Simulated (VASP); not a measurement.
# AlRh (Pm-3m) in VASP: single point with PBEsol

Aim: the single point of AlRh with PBEsol.

Program: VASP 6.6.1. These are calculated values, not measurements. Logs are shortened: lines on timing, memory, paths and dates and some standing lists are left out, and cuts for length are marked.

**1. The cell of the first run**

It takes space group Pm-3m (No. 221, cubic). The conventional cell has a = 2.972 Å, b = 2.972 Å, c = 2.972 Å, α = 90.00°, β = 90.00°, γ = 90.00°. Rh (site symmetry m-3m) has 8 Al at 2.57 Å and 6 Rh at 2.97 Å within 3.4 Å. Within 3.4 Å of Al (site symmetry m-3m) lie 8 Rh at 2.57 Å and 6 Al at 2.97 Å.

**2. Single point, PBEsol**

The input, INCAR:

```
PREC     = Accurate       # precision mode
ENCUT    = 500            # plane-wave cutoff, eV
EDIFF    = 1E-6           # SCF threshold, eV
ISMEAR   = 0              # smearing method
SIGMA    = 0.1            # smearing width, eV
LREAL    = F              # projectors in reciprocal space
LASPH    = T              # aspherical terms in the spheres
NELM     = 120            # most SCF steps
ALGO     = Normal         # electronic algorithm
ISIF     = 2              # what is computed and relaxed
LWAVE    = F              # write WAVECAR
LCHARG   = F              # write CHGCAR
GGA      = PS             # functional
NBANDS   = 16             # bands
GGA_COMPAT= F
```

The input, KPOINTS:

```
Automatic mesh
0
Gamma
  14 14 14
```

The input, POSCAR:

```
AlRh
1.0
    2.9715524283      0.0000000000      0.0000000000
    0.0000000000      2.9715524283      0.0000000000
    0.0000000000      0.0000000000      2.9715524283
Rh Al
1 1
Direct
    0.0000000000      0.0000000000      0.0000000000
    0.5000000000      0.5000000000      0.5000000000
```

Potentials or basis: VASP PAW PBE potentials, release 64 (Rh_pv, Al).

Command:

```bash
$ cat potpaw_PBE.64/Rh_pv/POTCAR potpaw_PBE.64/Al/POTCAR > POTCAR
$ mpirun -np 1 vasp_std > vasp.out
```

OUTCAR:

```text
PREC = Accurate
   ENCUT = 500
   EDIFF = 1E-6
   ISMEAR = 0
   LREAL = F
   LASPH = T
   NELM = 120
   ISIF = 2
   GGA = PS

 ion  position               nearest neighbor table
   1  0.000  0.000  0.000-   2 2.57   2 2.57   2 2.57   2 2.57   2 2.57   2 2.57   2 2.57   2 2.57

   2  0.500  0.500  0.500-   1 2.57   1 2.57   1 2.57   1 2.57   1 2.57   1 2.57   1 2.57   1 2.57

  LATTYP: Found a simple cubic cell.
 ALAT       =     2.9715524283

  Lattice vectors:

 A1 = (   2.9715524283,   0.0000000000,   0.0000000000)
 A2 = (   0.0000000000,   2.9715524283,   0.0000000000)
 A3 = (   0.0000000000,   0.0000000000,   2.9715524283)

Analysis of symmetry for initial positions (statically):
=====================================================================
 Subroutine PRICEL returns:
 Original cell was already a primitive cell.

 Routine SETGRP: Setting up the symmetry group for a
 simple cubic supercell.

 Subroutine GETGRP returns: Found 48 space group operations
 (whereof 48 operations were pure point group operations)
 out of a pool of 48 trial point group operations.

The static configuration has the point symmetry O_h .

Analysis of symmetry for dynamics (positions and initial velocities):
=====================================================================
 Subroutine PRICEL returns:
 Original cell was already a primitive cell.

 Routine SETGRP: Setting up the symmetry group for a
 simple cubic supercell.

 Subroutine GETGRP returns: Found 48 space group operations
 (whereof 48 operations were pure point group operations)
 out of a pool of 48 trial point group operations.

The dynamic configuration has the point symmetry O_h .

 Subroutine INISYM returns: Found 48 space group operations
 (whereof 48 operations are pure point group operations),
 and found     1 'primitive' translations

----------------------------------------------------------------------------------------

                                     Primitive cell

  volume of cell :      26.2392

  direct lattice vectors                    reciprocal lattice vectors
     2.971552428  0.000000000  0.000000000     0.336524434  0.000000000  0.000000000
     0.000000000  2.971552428  0.000000000     0.000000000  0.336524434  0.000000000
     0.000000000  0.000000000  2.971552428     0.000000000  0.000000000  0.336524434

  length of vectors
     2.971552428  2.971552428  2.971552428     0.336524434  0.336524434  0.336524434

  position of ions in fractional coordinates (direct lattice)
[... 80 lines left out ...]
   LREAL  =      F    real-space projection
   EDIFFG = 0.1E-04   stopping-criterion for IOM
   NSW    =      0    number of steps for IOM
   IBRION =     -1    ionic relax: 0-MD 1-quasi-New 2-CG
   NFREE  =      0    steps in history (QN), initial steepest desc. (CG)
   ISIF   =      2    stress and relaxation
   ISYM   =      2    0-nonsym 1-usesym 2-fastsym
   POTIM  = 0.5000    time-step for ionic-motion
   TEBEG  =    0.0;   TEEND  =   0.0 temperature during run
   PSTRESS=    0.0 pullay stress
   NELECT =      18.0000    total number of electrons
   NUPDOWN=      -1.0000    fix difference up-down
   EMIN   =  10.00;   EMAX   =-10.00  energy-range for DOS
   EFERMI =   0.00;   METHOD = LEGACY
   ISMEAR =     0;   SIGMA  =   0.10  broadening in eV -4-tet -1-fermi 0-gaus
   EFERMI_NEDOS =   21; number of points for ismear=-14 and -15
   IALGO  =     38    algorithm
   IMIX   =      4    mixing-type and parameters
     AMIX     =   0.40;   BMIX     =  1.00
     AMIX_MAG =   1.60;   BMIX_MAG =  1.00
  volume/ion in A,a.u.               =      13.12        88.54
  Fermi-wavevector in a.u.,A,eV,Ry     =   1.443828  2.728440 28.363258  2.084641
  Thomas-Fermi vector in A             =   2.562192
   LORBIT       =      0    0 simple, 1 ext, 2 COOP (PROOUT), +10 PAW based schemes
   GGA     = PS    functional components
   LHFCALC =     F    Hartree Fock is set to
   AEXX    =    0.0000 exact exchange contribution
   IVDW    =     0    specifies the selected vdW correction
   LEPSILON=     F    determine dielectric tensor
   LRPA    =     F    only Hartree local field effects (RPA)
 non-spin polarized calculation
 Gauss-broadening in eV      SIGMA  =   0.10
  energy-cutoff  :      500.00
  volume of cell :       26.24
 maximum number of plane-waves:       691
 NGX is ok and might be reduce to    24
   NGX = 11   NGY = 11   NGZ = 11

 number of electron      17.9999998 magnetization

 Free energy of the ion-electron system (eV)
  ---------------------------------------------------
  ext. energy  EPLUGINS =         0.00000000
  ---------------------------------------------------
  free energy    TOTEN  =       -14.41206352 eV

  energy without entropy =      -14.41074078  energy(sigma->0) =      -14.41140215

 E-fermi :  11.6559     XC(G=0): -12.7974

 val. band max:       11.6084221043   @ k =   0.5000   0.3571   0.0714
 cond. band min:      11.7428118753   @ k =   0.5000   0.2857   0.0000
 fundamental gap:      0.1343897710
 Fermi energy:        11.6558676763

 k-point     1 :       0.0000    0.0000    0.0000
  band No.  band energies     occupation
      1     -35.0599      2.00000
      2     -35.0599      2.00000
      3     -35.0599      2.00000
      4       0.7368      2.00000
      5       6.6100      2.00000
      6       6.6100      2.00000
[... 433 lines left out ...]
      3     -35.0445      2.00000
      4       3.5948      2.00000
      5       6.3698      2.00000
      6       7.5800      2.00000
[... 8 lines left out ...]
     15      25.0475      0.00000
     16      27.0133      0.00000

 [... further k-points ...]

------------------------ aborting loop because EDIFF is reached ----------------------------------------

  FORCE on cell =-STRESS in cart. coord.  units (eV):
  Direction    XX          YY          ZZ          XY          YZ          ZX
  --------------------------------------------------------------------------------------
  -------------------------------------------------------------------------------------
  Total        0.0255409      0.0255409      0.0255409     -0.0000000     -0.0000000      0.0000000
  in kB        1.5595416      1.5595416      1.5595416     -0.0000000     -0.0000000      0.0000000
  external PRESSURE =       1.5595416 kB  Pullay stress =       0.0000000 kB

 VOLUME and BASIS-vectors are now :
 -----------------------------------------------------------------------------
  energy-cutoff  :      500.00
  volume of cell :       26.24
      direct lattice vectors                 reciprocal lattice vectors
     2.971552428  0.000000000  0.000000000     0.336524434  0.000000000  0.000000000
     0.000000000  2.971552428  0.000000000     0.000000000  0.336524434  0.000000000
     0.000000000  0.000000000  2.971552428     0.000000000  0.000000000  0.336524434

 POSITION                                       TOTAL-FORCE (eV/Angst)
 -----------------------------------------------------------------------------------
      0.00000      0.00000      0.00000         0.000000      0.000000      0.000000
      1.48578      1.48578      1.48578         0.000000      0.000000      0.000000
 -----------------------------------------------------------------------------------
    total drift:                                0.000000      0.000000      0.000000

  FREE ENERGIE OF THE ION-ELECTRON SYSTEM (eV)
  ---------------------------------------------------
  free  energy   TOTEN  =       -14.4120635187 eV

  energy  without entropy=      -14.4107407809  energy(sigma->0) =      -14.41140215
```

OSZICAR:

```text
N       E                     dE             d eps       ncg     rms          rms(c)
DAV:   1     0.128489378587E+03    0.12849E+03   -0.10049E+04  3888   0.110E+03
DAV:   2    -0.129363218597E+02   -0.14143E+03   -0.13565E+03  4552   0.316E+02
DAV:   3    -0.150490400939E+02   -0.21127E+01   -0.21099E+01  4616   0.412E+01
DAV:   4    -0.150650072743E+02   -0.15967E-01   -0.15967E-01  4720   0.377E+00
DAV:   5    -0.150652796837E+02   -0.27241E-03   -0.27241E-03  4800   0.481E-01    0.112E+01
DAV:   6    -0.145479104307E+02    0.51737E+00   -0.24874E+00  3984   0.183E+01    0.255E+00
DAV:   7    -0.144337965628E+02    0.11411E+00   -0.27268E-01  4024   0.639E+00    0.212E+00
DAV:   8    -0.144124783886E+02    0.21318E-01   -0.19990E-02  4664   0.110E+00    0.253E-01
DAV:   9    -0.144120873242E+02    0.39106E-03   -0.43176E-04  4880   0.146E-01    0.138E-01
DAV:  10    -0.144120658304E+02    0.21494E-04   -0.35678E-05  4720   0.688E-02    0.826E-03
DAV:  11    -0.144120640233E+02    0.18071E-05   -0.24341E-06  3920   0.188E-02    0.505E-03
DAV:  12    -0.144120635187E+02    0.50456E-06   -0.83515E-08  2336   0.324E-03
   1 F= -.14412064E+02 E0= -.14411402E+02  d E =-.132274E-02
```

It took 25 s on 1 thread of Intel Xeon 8481C, shared host; peak memory 0.17 GiB.

What came out:

```
Free energy            : -14.4121 eV
Pressure               : 0.2 GPa
Band gap on the k mesh : zero (bands 9 and 10 overlap by 2.55 eV)
```

Caveat: the PAW data sets were made with another functional, which shifts forces and pressure a little.

The gap in the log of VASP goes by the Fermi energy; the results here count the filled bands.